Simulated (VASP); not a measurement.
Level of theory: PBE GGA, VASP's PBE PAW potentials (set 64) (plane waves; VASP 6.6.1).

A VASP calculation is set up with these files.

### POSCAR
```
PbSe
3.0116070
  0.0000000000   1.0000000673   1.0000000673
  1.0000000673   0.0000000000   1.0000000673
  1.0000000673   1.0000000673   0.0000000000
Pb Se
1 1
direct
  0.0000000000   0.0000000000   0.0000000000
  0.5000000000   0.5000000000   0.5000000000
```

KPOINTS:
```
Automatic mesh
0
Gamma
6 6 6
0 0 0
```

INCAR:
```
SYSTEM=PbSe
PREC=Accurate; ENCUT=520; LREAL=.FALSE.
LASPH=.TRUE.
EDIFF=1E-6; NELM=100; ALGO=Normal
LMAXMIX=4
ISMEAR=0; SIGMA=0.05
GGA=PE
LWAVE=.TRUE.; LCHARG=.FALSE.
```

POTCAR, in this order: Pb_d Se (PBE.64 set). Program: vasp_std.

Q: What will the output report for the number of irreducible k-points (NKPTS), largest plane-wave count, number of space-group operations, FFT grid (NGX, NGY, NGZ)?

A: 
```yaml
number of irreducible k-points (NKPTS): 16
largest_plane_wave_count: 1484
number_of_space_group_operations: 48
FFT grid (NGX, NGY, NGZ): 32 × 32 × 32
```

The compound is PbSe in the rock salt structure. The cell is compressed, not relaxed: PBE gives a pressure of 5.4 GPa at this volume.
